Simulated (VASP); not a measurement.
A convergence study with VASP on Cu (fcc): one setting is varied, all else stays as given below, so the limit is that of these other settings. Each run relaxes cell and ions from the cell shown.

```yaml
crystal:
  lattice:
    - [0.00000, 1.80500, 1.80500]
    - [1.80500, 0.00000, 1.80500]
    - [1.80500, 1.80500, 0.00000]
  atoms:
    - { symbol: Cu, position: [0.00000, 0.00000, 0.00000] }
```

These are PBEsol GGA, VASP's PBE PAW potentials (set 64) (plane waves; VASP) values and carry that method's errors. The tightest run used: 550 eV cut-off, 22×22×22 Γ-centred mesh, first-order Methfessel-Paxton smearing of 0.10 eV, potentials Cu.

| setting | relaxed volume (Å³/atom) | E (eV/atom) | irreducible k-points |
|---|---|---|---|
| 2×2×2 mesh | 13.545 | -2.3425 | 3 |
| 3×3×3 mesh | 11.077 | -4.6581 | 4 |
| 4×4×4 mesh | 11.501 | -4.1370 | 8 |
| 5×5×5 mesh | 11.316 | -4.4093 | 10 |
| 6×6×6 mesh | 11.457 | -4.2410 | 16 |
| 7×7×7 mesh | 11.355 | -4.3493 | 20 |
| 8×8×8 mesh | 11.434 | -4.2739 | 29 |

### Question
These are the cheaper rows. Estimate the results at 22×22×22 mesh, and how far the last row shown lies from them.

### Answer

| quantity | tightest run | last row shown is off by |
|---|---|---|
| relaxed volume (Å³/atom) | 11.368 | 0.065 |
| E (eV/atom) | -4.3100 | 0.0361 |

The compound is Cu in the fcc structure.
